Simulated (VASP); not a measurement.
Here is the system:

```yaml
crystal:
  lattice:
    - [3.14796, 0.00000, 0.00000]
    - [-1.57398, 2.72621, 0.00000]
    - [0.00000, 0.00000, 10.30560]
  atoms:
    - { symbol: Al, position: [0.99541, 0.99038, 0.00027] }
    - { symbol: Al, position: [0.01313, 0.01053, 0.50492] }
    - { symbol: Al, position: [0.67967, 0.33159, 0.75437] }
    - { symbol: Al, position: [0.30822, 0.67049, 0.24874] }
    - { symbol: N, position: [0.98115, 0.99374, 0.81577] }
    - { symbol: N, position: [0.99940, 0.00974, 0.30910] }
    - { symbol: N, position: [0.66811, 0.31487, 0.55929] }
    - { symbol: N, position: [0.35490, 0.67865, 0.05879] }
```

Computed with PBE GGA, VASP's PBE PAW potentials (set 64) (plane waves; VASP). Settings: 400 eV cut-off, 7×7×2 Γ-centred mesh, Fermi-Dirac smearing of 0.10 eV, potentials Al N.

At this cut-off the stress carries a Pulay error, which pulls relaxed volumes low.

Problem. Give the stress tensor in GPa (positive for a compressed cell).

Solution. 
```
 -5.22   -1.25   -0.35
 -1.25   -8.99   -0.14
 -0.35   -0.14  -12.55
```
The pressure is its mean diagonal, -8.92 GPa.

The structure was generated: AlN was put into an ordered model structure, which need not be its known phase. The cell was not relaxed at this level, atoms are displaced from their ideal sites.
